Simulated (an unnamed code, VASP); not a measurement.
# Sr4Zr3TiO12: VASP beside the unnamed code, part 3 of 3

Aim: how closely do two programs agree when they are given the same cell, functional and k mesh? Of the first pair: The structure shown is frame 67 of the unnamed code's trajectory.

VASP 6.6.1 and the unnamed code.

So far. Step 6 (VASP: single point, LDA, pair 2): The run ends at a pressure of -3.90 GPa, with forces up to 2.9 eV/Å.

### 9. VASP: single point, LDA, pair 3

Level of this step: LDA, no spin polarisation; plane waves and PAW (Sr_sv, Ti_sv, O, Zr_sv) (VASP).

The same cell, functional (in two slightly different forms) and mesh now go to VASP, with its own data sets.

File INCAR:

```
SYSTEM = Sr4Zr3TiO12
PREC = Accurate
ENCUT = 520
EDIFF = 1E-06
NELM = 120
ISMEAR = 0
SIGMA = 0.01
LREAL = Auto
ALGO = Normal
GGA = PW92
NBANDS = 376
LASPH = .TRUE.
LORBIT = 11
LWAVE = .FALSE.
LCHARG = .FALSE.
ISIF = 2
GGA_COMPAT = .FALSE.
EFERMI = MIDGAP
NCORE = 2
```

File POSCAR:

```
Sr4Zr3TiO12
1.0
    8.2000000000      0.0000000000      0.0000000000
    0.0000000000      8.2000000000      0.0000000000
    0.0000000000      0.0000000000     16.0748700000
Sr Ti O Zr
16 4 48 12
Direct
    0.9906341463      0.0240975610      0.9929081853
    0.0235731707      0.9886097561      0.2307141520
    0.9987317073      0.9939268293      0.4885638266
    0.9720487805      0.9981585366      0.7455923438
    0.9868658537      0.5104268293      0.0073425166
    0.0184268293      0.5103414634      0.2355726672
    0.0125243902      0.4955121951      0.4742495585
    0.0182073171      0.4956463415      0.7397944742
    0.5521097561      0.9904146341      0.9990687327
    0.5166829268      0.0167926829      0.2450346410
    0.5493414634      0.0053658537      0.4875995887
    0.4934146341      0.9950975610      0.7622021205
    0.4975609756      0.5144024390      0.0023906881
    0.5012073171      0.5040243902      0.2218245000
    0.4943048780      0.4901097561      0.4860381453
    0.4719878049      0.4857195122      0.7295300055
    0.2498170732      0.2419146341      0.1197707975
    0.2670121951      0.7515121951      0.1104145788
    0.7530853659      0.2504268293      0.1184830733
    0.7691097561      0.7546463415      0.1227506039
    0.1954024390      0.2909878049      0.0052958438
    0.9671097561      0.2519512195      0.1388191631
    0.2503536585      0.0192439024      0.1176183695
    0.2474024390      0.2683414634      0.2388075300
    0.9812560976      0.3247317073      0.3472003195
    0.1919634146      0.0123048780      0.3735644518
    0.1915609756      0.2604146341      0.4943243709
    0.0052682927      0.1922926829      0.6396754686
    0.3427926829      0.0006341463      0.6061262082
    0.2798048780      0.2182804878      0.7472222170
    0.9695853659      0.2547682927      0.8586072547
    0.1561341463      0.9875121951      0.8787567178
    0.1897682927      0.7812073171      0.0081636741
    0.9897560976      0.7559390244      0.1254691329
    0.2250243902      0.5350121951      0.1167350031
    0.2802560976      0.7502195122      0.2401201378
    0.0003170732      0.7466585366      0.3359840546
    0.2627195122      0.5189634146      0.3691725034
    0.2146341463      0.7681951220      0.4946478572
    0.0055365854      0.7828536585      0.6307111659
    0.2220000000      0.4996463415      0.6176970638
    0.2930000000      0.7499268293      0.7487214516
    0.9763780488      0.6718902439      0.8720257147
    0.2601219512      0.4899146341      0.8539478080
    0.7401707317      0.2185365854      0.9998276813
    0.4702560976      0.2519512195      0.1061283855
    0.7493536585      0.9933170732      0.1345267489
    0.6949146341      0.2477682927      0.2362880695
    0.4945975610      0.2486829268      0.3844136842
    0.7408658537      0.0130487805      0.3639345139
    0.7771097561      0.2260853659      0.4943492545
    0.5033902439      0.3130365854      0.5954511607
    0.7325000000      0.0023780488      0.6262570086
    0.6923902439      0.2510853659      0.7429609073
    0.4693292683      0.1806585366      0.8868252123
    0.7325975610      0.9881951220      0.8676151036
    0.7630000000      0.7393902439      0.0008211575
    0.4954146341      0.7424390244      0.0949307833
    0.7502804878      0.4808780488      0.1122061951
    0.6950000000      0.7295365854      0.2354731329
    0.5082682927      0.8139268293      0.3765442582
    0.6976951220      0.5108658537      0.3769423952
    0.7996585366      0.7573170732      0.4898639927
    0.5100000000      0.6934390244      0.6005958369
    0.8255121951      0.4950487805      0.6177903772
    0.7287682927      0.7301829268      0.7428489313
    0.4868292683      0.7483536585      0.8996837922
    0.6529024390      0.4831951220      0.8744518618
    0.2535121951      0.2617682927      0.3676732689
    0.2441951220      0.2351463415      0.6167452676
    0.2416585366      0.2471829268      0.8754347625
    0.2666219512      0.7598414634      0.3693591301
    0.2552926829      0.7592317073      0.6172180553
    0.2373292683      0.7570609756      0.8703833997
    0.7545000000      0.2573292683      0.3638287588
    0.7390000000      0.2519634146      0.6216659917
    0.7276951220      0.2474878049      0.8700412507
    0.7593048780      0.7498536585      0.3616949935
    0.7506951220      0.7418658537      0.6167079423
    0.7422439024      0.7312195122      0.8688966069
```

File KPOINTS:

```
Automatic mesh
0
Gamma
1 1 1
0 0 0
```

Potentials, in the order of the species: Sr_sv, Ti_sv, O and Zr_sv (LDA family, release 64).

Started as:

```
> mpirun -np 8 vasp_gam
```

The program printed:

```text
[... set-up lines as in an earlier step ...]
 entering main loop
       N       E                     dE             d eps       ncg     rms          rms(c)
DAV:   1     0.916560952320E+04    0.91656E+04   -0.38498E+05   752   0.186E+03
DAV:   2     0.424022539408E+03   -0.87416E+04   -0.83137E+04   888   0.535E+02
DAV:   3    -0.741686088972E+03   -0.11657E+04   -0.11516E+04   856   0.200E+02
DAV:   4    -0.840309386947E+03   -0.98623E+02   -0.98384E+02  1152   0.520E+01
[...]
DAV:  17    -0.713327914939E+03   -0.48598E-05   -0.19337E-04   992   0.298E-02    0.189E-02
DAV:  18    -0.713327912562E+03    0.23770E-05   -0.29581E-05   992   0.132E-02    0.817E-03
DAV:  19    -0.713327912838E+03   -0.27651E-06   -0.74424E-06   808   0.580E-03
   1 F= -.71332791E+03 E0= -.71332791E+03  d E =0.000000E+00
```

Parts of OUTCAR (step 9):

```text
  FREE ENERGIE OF THE ION-ELECTRON SYSTEM (eV)
  ---------------------------------------------------
  free  energy   TOTEN  =      -713.3279128384 eV

  energy  without entropy=     -713.3279128384  energy(sigma->0) =     -713.32791284
```

The run ends at a pressure of -4.11 GPa, with forces up to 2.5 eV/Å.

### 10. Side by side

Forces on 7 of the 80 atoms, those with the largest forces and the largest differences (eV/Å; atoms numbered as in POSCAR):

```tsv
atom	unnamed code x, y, z	VASP x, y, z
Ti17	1.688, -0.618, -1.168	1.579, -0.509, -1.162
Ti18	1.159, -0.037, 1.337	1.167, 0.079, 1.476
O33	0.292, -0.476, -2.336	0.248, -0.462, -2.477
O67	-1.642, 1.033, -0.213	-1.640, 1.041, -0.226
Zr69	-0.322, -1.751, -0.402	-0.354, -1.754, -0.415
Zr72	0.301, 1.524, -1.410	0.289, 1.558, -1.420
Zr74	0.797, -1.286, 1.646	0.788, -1.319, 1.677
```

The forces differ by 36 meV/Å r.m.s., which is 5.6 % of the r.m.s. force of 0.643 eV/Å (both taken over all components).

### 11. What came out

| Item | Value |
| --- | --- |
| r.m.s. force difference (single point, LDA, pair 1) | 5.0 % of the r.m.s. force |
| r.m.s. force difference (single point, LDA, pair 2) | 4.5 % of the r.m.s. force |
| r.m.s. force difference (single point, LDA, pair 3) | 5.6 % of the r.m.s. force |

In words: The r.m.s. force difference is 5.6 % of the r.m.s. force (single point, LDA, pair 3), beyond the 3 % picked in this series as the mark of a large difference. What causes the difference of the single point, LDA, pair 1 pair stays open here. What causes the difference of the single point, LDA, pair 2 pair stays open here. What causes the difference of the single point, LDA, pair 3 pair stays open here. Such differences can come from data sets, numerical settings and the points named under the comparisons, not from the functional's error against experiment.

[Lines on the potential files, build, host, timing and source positions are cut from VASP's logs without a mark.]

[Logs are printed without paths, hosts, clocks, repeated set-up lines and the standing remarks that a program may print on its own settings, such as how far it seeks lower states.]

[Hosts, paths, dates, database ids (printed as entryN), source tags and the programs' standing remarks are cut or masked in the printed files.]

[VASP runs that did not converge can be left out without a line of their own.]
